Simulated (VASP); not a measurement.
Output of a VASP run:

### OSZICAR
```
       N       E                     dE             d eps       ncg     rms          rms(c)
DAV:   1     0.549592248842E+03    0.54959E+03   -0.23817E+04   372   0.196E+03
DAV:   2     0.322905075861E+02   -0.51730E+03   -0.49745E+03   415   0.487E+02
DAV:   3    -0.246739847064E+02   -0.56964E+02   -0.56665E+02   435   0.178E+02
DAV:   4    -0.257325624046E+02   -0.10586E+01   -0.10581E+01   393   0.265E+01
DAV:   5    -0.257421739424E+02   -0.96115E-02   -0.96094E-02   442   0.238E+00    0.148E+01
DAV:   6    -0.230085504691E+02    0.27336E+01   -0.79450E+00   573   0.419E+01    0.921E+00
DAV:   7    -0.230863205169E+02   -0.77770E-01   -0.19949E+00   372   0.983E+00    0.555E+00
DAV:   8    -0.231029971428E+02   -0.16677E-01   -0.63426E-01   510   0.154E+01    0.176E+00
DAV:   9    -0.230532955138E+02    0.49702E-01   -0.16157E-01   571   0.104E+01    0.326E-01
DAV:  10    -0.230539000088E+02   -0.60450E-03   -0.41007E-02   518   0.343E+00    0.181E-01
DAV:  11    -0.230539920459E+02   -0.92037E-04   -0.68267E-03   509   0.120E+00    0.438E-02
DAV:  12    -0.230541016272E+02   -0.10958E-03   -0.67501E-04   372   0.180E-01    0.288E-02
DAV:  13    -0.230540830761E+02    0.18551E-04   -0.78279E-05   469   0.134E-01    0.418E-03
DAV:  14    -0.230540832169E+02   -0.14079E-06   -0.38098E-06   387   0.576E-02
   1 F= -.23054083E+02 E0= -.23054083E+02  d E =-.100470E-10
```

**OUTCAR**
```
------------------------ aborting loop because EDIFF is reached ----------------------------------------
  FORCE on cell =-STRESS in cart. coord.  units (eV):
  Direction    XX          YY          ZZ          XY          YZ          ZX
  --------------------------------------------------------------------------------------
  Total       -1.9148117     -1.9148117     -0.2181740      0.0000000      0.0000000      0.0000000
  in kB      -44.3707338    -44.3707338     -5.0556097      0.0000000      0.0000000      0.0000000
  external PRESSURE =     -31.2656924 kB  Pullay stress =       0.0000000 kB
  volume of cell :       69.14
      direct lattice vectors                 reciprocal lattice vectors
     4.700000000  0.000000000  0.000000000     0.212765957  0.000000000  0.000000000
     0.000000000  4.700000000  0.000000000     0.000000000  0.212765957  0.000000000
     0.000000000  0.000000000  3.130000000     0.000000000  0.000000000  0.319488818
 POSITION                                       TOTAL-FORCE (eV/Angst)
 -----------------------------------------------------------------------------------
      0.00000      0.00000      0.00000        -0.000000      0.000000      0.000000
      2.35000      2.35000      1.56500        -0.000000      0.000000      0.000000
      1.42410      1.42410      0.00000        -0.058583     -0.058583     -0.000000
      3.77410      0.92590      1.56500        -0.058583      0.058583      0.000000
      0.92590      3.77410      1.56500         0.058583     -0.058583     -0.000000
      3.27590      3.27590      0.00000         0.058583      0.058583      0.000000
 -----------------------------------------------------------------------------------
    total drift:                                0.000000      0.000000     -0.000000
  FREE ENERGIE OF THE ION-ELECTRON SYSTEM (eV)
  ---------------------------------------------------
  free  energy   TOTEN  =       -23.0540832169 eV

  energy  without entropy=      -23.0540832169  energy(sigma->0) =      -23.05408322
```
(Selected blocks of OUTCAR.)

POSCAR:
```
ZnF2
1
    4.7000000000     0.0000000000     0.0000000000
    0.0000000000     4.7000000000     0.0000000000
    0.0000000000     0.0000000000     3.1300000000
Zn F
2 4
Direct
  0.0000000000   0.0000000000   0.0000000000
  0.5000000000   0.5000000000   0.5000000000
  0.3030000000   0.3030000000   0.0000000000
  0.8030000000   0.1970000000   0.5000000000
  0.1970000000   0.8030000000   0.5000000000
  0.6970000000   0.6970000000   0.0000000000
```

Question: Reconstruct the remaining input files.

Answer: Several could match; the one computed here: the input of the run itself, PBE GGA, plane waves, VASP's PBE PAW potentials (set 64).

KPOINTS:
```
Automatic mesh
0
Gamma
2 2 2
0 0 0
```

INCAR:
```
ALGO = Normal
EDIFF = 1E-6
ENCUT = 400
GGA = PE
ISIF = 2
ISMEAR = -1
LASPH = T
LCHARG = F
LMAXMIX = 4
LREAL = F
LWAVE = F
NELM = 100
PREC = Accurate
SIGMA = 0.01
SYSTEM = ZnF2
```

POTCAR, in this order: Zn F (PBE.64 set). Program: vasp_std.

At this cut-off the stress carries a Pulay error, which pulls relaxed volumes low.

The structure is a typed ZnF2 crystal (P4_2/mnm). The cell was not relaxed at this level. The k-mesh is coarse (spacing up to 1.00 per Å, 2π included), so the numbers may not be converged in it. The run is one of a series of settings (KPOINTS 2×2×2 Γ-centred mesh against the base run), some of them coarse on purpose.
